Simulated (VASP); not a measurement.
# Sc3TiB (Pm-3m) in VASP: single point with PBE

Aim: the single point of Sc3TiB with PBE.

All numbers are computed with VASP 6.6.1; they aren't measurements. Logs are shortened: lines on timing, memory, paths and dates and some standing lists are left out, and cuts for length are marked.

## Step 1: The cell of the first run

The structure is cubic, space group Pm-3m (No. 221). Conventional cell: a = 4.685 Å, b = 4.685 Å, c = 4.685 Å, α = 90.00°, β = 90.00°, γ = 90.00°. Ti (site symmetry m-3m) has 12 Sc at 3.31 Å and 8 B at 4.06 Å within 4.4 Å. Sc (site symmetry 4/mmm) has 2 B at 2.34 Å within 3.1 Å. Within 3.1 Å of B (site symmetry m-3m) lie 6 Sc at 2.34 Å.

## Step 2: Single point, PBE

INCAR reads:

```
SYSTEM = Sc3TiB
  ALGO = Normal
  EDIFF = 1E-6
  ENCUT = 520
  GGA = PE
  ISIF = 2
  ISMEAR = -1
  LASPH = .TRUE.
  LCHARG = .TRUE.
  LELF = .TRUE.
  LREAL = .FALSE.
  LVHAR = .TRUE.
  LWAVE = .FALSE.
  NBANDS = 32
  NELM = 100
  PREC = Accurate
  SIGMA = 0.03
```

KPOINTS reads:

```
k-points
0
G
  8 8 8
  0 0 0
```

POSCAR reads:

```
Sc3TiB
1.0
    4.6846622384      0.0000000000      0.0000000000
    0.0000000000      4.6846622384      0.0000000000
    0.0000000000      0.0000000000      4.6846622384
Ti Sc B
1 3 1
Direct
    0.0000000000      0.0000000000      0.0000000000
    0.5000000000      0.5000000000      0.0000000000
    0.0000000000      0.5000000000      0.5000000000
    0.5000000000      0.0000000000      0.5000000000
    0.5000000000      0.5000000000      0.5000000000
```

Potentials or basis: VASP PAW PBE potentials, release 64 (Ti_sv, Sc_sv, B).

Started as:

```bash
> cat potpaw_PBE.64/Ti_sv/POTCAR potpaw_PBE.64/Sc_sv/POTCAR potpaw_PBE.64/B/POTCAR > POTCAR
> mpirun -np 1 vasp_std > vasp.out
```

OUTCAR:

```text
SYSTEM = Sc3TiB
   EDIFF = 1E-6
   ENCUT = 520
   GGA = PE
   ISIF = 2
   ISMEAR = -1
   LASPH = .TRUE.
   LREAL = .FALSE.
   NELM = 100
   PREC = Accurate

 ion  position               nearest neighbor table
   1  0.000  0.000  0.000-
   2  0.500  0.500  0.000-   5 2.34   5 2.34   3 3.31   3 3.31   4 3.31   4 3.31   4 3.31   4 3.31
                             3 3.31   3 3.31
   3  0.000  0.500  0.500-   5 2.34   5 2.34   2 3.31   2 3.31   4 3.31   2 3.31   4 3.31   4 3.31
                             2 3.31   4 3.31
   4  0.500  0.000  0.500-   5 2.34   5 2.34   2 3.31   2 3.31   2 3.31   3 3.31   3 3.31   2 3.31
                             3 3.31   3 3.31
   5  0.500  0.500  0.500-   2 2.34   3 2.34   4 2.34   2 2.34   4 2.34   3 2.34

  LATTYP: Found a simple cubic cell.
 ALAT       =     4.6846622384

  Lattice vectors:

 A1 = (   4.6846622384,   0.0000000000,   0.0000000000)
 A2 = (   0.0000000000,   4.6846622384,   0.0000000000)
 A3 = (   0.0000000000,   0.0000000000,   4.6846622384)

Analysis of symmetry for initial positions (statically):
=====================================================================
 Subroutine PRICEL returns:
 Original cell was already a primitive cell.

 Routine SETGRP: Setting up the symmetry group for a
 simple cubic supercell.

 Subroutine GETGRP returns: Found 48 space group operations
 (whereof 48 operations were pure point group operations)
 out of a pool of 48 trial point group operations.

The static configuration has the point symmetry O_h .

Analysis of symmetry for dynamics (positions and initial velocities):
=====================================================================
 Subroutine PRICEL returns:
 Original cell was already a primitive cell.

 Routine SETGRP: Setting up the symmetry group for a
 simple cubic supercell.

 Subroutine GETGRP returns: Found 48 space group operations
 (whereof 48 operations were pure point group operations)
 out of a pool of 48 trial point group operations.

The dynamic configuration has the point symmetry O_h .

 Subroutine INISYM returns: Found 48 space group operations
 (whereof 48 operations are pure point group operations),
 and found     1 'primitive' translations

----------------------------------------------------------------------------------------

                                     Primitive cell

  volume of cell :     102.8099

[... 93 lines left out ...]
   NELM   =    100;   NELMIN=  2; NELMDL= -5     # of ELM steps
   EDIFF  = 0.1E-05   stopping-criterion for ELM
   LREAL  =      F    real-space projection
   EDIFFG = 0.1E-04   stopping-criterion for IOM
   NSW    =      0    number of steps for IOM
   IBRION =     -1    ionic relax: 0-MD 1-quasi-New 2-CG
   NFREE  =      0    steps in history (QN), initial steepest desc. (CG)
   ISIF   =      2    stress and relaxation
   ISYM   =      2    0-nonsym 1-usesym 2-fastsym
   POTIM  = 0.5000    time-step for ionic-motion
   TEBEG  =    0.0;   TEEND  =   0.0 temperature during run
   PSTRESS=    0.0 pullay stress
   NELECT =      48.0000    total number of electrons
   NUPDOWN=      -1.0000    fix difference up-down
   EMIN   =  10.00;   EMAX   =-10.00  energy-range for DOS
   EFERMI =   0.00;   METHOD = LEGACY
   ISMEAR =    -1;   SIGMA  =   0.03  broadening in eV -4-tet -1-fermi 0-gaus
   EFERMI_NEDOS =   21; number of points for ismear=-14 and -15
   IALGO  =     38    algorithm
   IMIX   =      4    mixing-type and parameters
     AMIX     =   0.40;   BMIX     =  1.00
     AMIX_MAG =   1.60;   BMIX_MAG =  1.00
  volume/ion in A,a.u.               =      20.56       138.76
  Fermi-wavevector in a.u.,A,eV,Ry     =   1.270019  2.399988 21.945501  1.612949
  Thomas-Fermi vector in A             =   2.403029
   LORBIT       =      0    0 simple, 1 ext, 2 COOP (PROOUT), +10 PAW based schemes
   GGA     = PE    functional components
   LHFCALC =     F    Hartree Fock is set to
   AEXX    =    0.0000 exact exchange contribution
   IVDW    =     0    specifies the selected vdW correction
   LEPSILON=     F    determine dielectric tensor
   LRPA    =     F    only Hartree local field effects (RPA)
 non-spin polarized calculation
  energy-cutoff  :      520.00
  volume of cell :      102.81
 maximum number of plane-waves:      2800
 NGX is ok and might be reduce to    36
   NGX = 17   NGY = 17   NGZ = 17

 number of electron      47.9999977 magnetization

 Free energy of the ion-electron system (eV)
  ---------------------------------------------------
  ext. energy  EPLUGINS =         0.00000000
  ---------------------------------------------------
  free energy    TOTEN  =       -32.42719316 eV

  energy without entropy =      -32.38740382  energy(sigma->0) =      -32.40729849

 E-fermi :   4.2013     XC(G=0): -10.1192

 val. band max:        4.2011394767   @ k =   0.5000   0.1250   0.1250
 cond. band min:       4.2073343505   @ k =   0.5000   0.3750   0.2500
 fundamental gap:      0.0061948738
 Fermi energy:         4.2012514950

 k-point     1 :       0.0000    0.0000    0.0000
  band No.  band energies     occupation
      1     -53.0914      2.00000
      2     -44.9120      2.00000
      3     -44.8599      2.00000
      4     -44.8599      2.00000
      5     -29.3248      2.00000
      6     -29.3248      2.00000
[... 829 lines left out ...]
     31       5.9505      0.00000
     32       6.4730      0.00000

 [... further k-points ...]

------------------------ aborting loop because EDIFF is reached ----------------------------------------

  FORCE on cell =-STRESS in cart. coord.  units (eV):
  Direction    XX          YY          ZZ          XY          YZ          ZX
  --------------------------------------------------------------------------------------
  -------------------------------------------------------------------------------------
  Total        0.0512401      0.0512401      0.0512401      0.0000000     -0.0000000     -0.0000000
  in kB        0.7985205      0.7985205      0.7985205      0.0000000     -0.0000000     -0.0000000
  external PRESSURE =       0.7985205 kB  Pullay stress =       0.0000000 kB

 VOLUME and BASIS-vectors are now :
 -----------------------------------------------------------------------------
  energy-cutoff  :      520.00
  volume of cell :      102.81
      direct lattice vectors                 reciprocal lattice vectors
     4.684662238  0.000000000  0.000000000     0.213462561  0.000000000  0.000000000
     0.000000000  4.684662238  0.000000000     0.000000000  0.213462561  0.000000000
     0.000000000  0.000000000  4.684662238     0.000000000  0.000000000  0.213462561

 POSITION                                       TOTAL-FORCE (eV/Angst)
 -----------------------------------------------------------------------------------
      0.00000      0.00000      0.00000         0.000000      0.000000      0.000000
      2.34233      2.34233      0.00000         0.000000      0.000000      0.000000
      0.00000      2.34233      2.34233         0.000000      0.000000      0.000000
      2.34233      0.00000      2.34233         0.000000      0.000000      0.000000
      2.34233      2.34233      2.34233         0.000000      0.000000      0.000000
 -----------------------------------------------------------------------------------
    total drift:                                0.000000      0.000000      0.000000

  FREE ENERGIE OF THE ION-ELECTRON SYSTEM (eV)
  ---------------------------------------------------
  free  energy   TOTEN  =       -32.4271931570 eV

  energy  without entropy=      -32.3874038239  energy(sigma->0) =      -32.40729849
```

stdout:

```text
POSCAR found type information on POSCAR TiScB
 POSCAR found :  3 types and       5 ions
 scaLAPACK will be used
 LDA part: xc-table for (Slater+PW92), standard interpolation
 POSCAR, INCAR and KPOINTS ok, starting setup
 FFT: planning ... GRIDC
 FFT: planning ... GRID_SOFT
 FFT: planning ... GRID
 WAVECAR not read
 entering main loop
```

Run time: 1.7 min. Hardware: 1 thread of AMD EPYC 9R45 (Zen 5), shared host; peak memory 0.23 GiB.

What came out:

```yaml
Free_energy: -32.4272 eV
Pressure: 0.1 GPa
Band_gap_on_the_k_mesh: zero (bands 24 and 25 overlap by 0.22 eV)
```

Levels at points of the mesh, in eV from the Fermi level:
```tsv
k point	band 20	band 21	band 22	band 23	band 24	band 25	band 26	band 27	band 28	band 29
(0.00, 0.00, 0.00)	-1.40	-0.64	-0.64	-0.64	-0.11	-0.11	-0.11	1.31	1.31	1.31
(0.50, 0.00, 0.00)	-1.00	-1.00	-0.76	-0.74	-0.02	0.30	0.30	0.51	0.95	1.08
(0.50, 0.50, 0.00)	-1.97	-1.15	-0.26	-0.17	-0.17	-0.01	-0.01	0.21	0.47	0.97
(0.50, 0.50, 0.50)	-3.01	-1.79	0.02	0.02	0.02	0.13	0.13	0.13	0.70	0.70
```
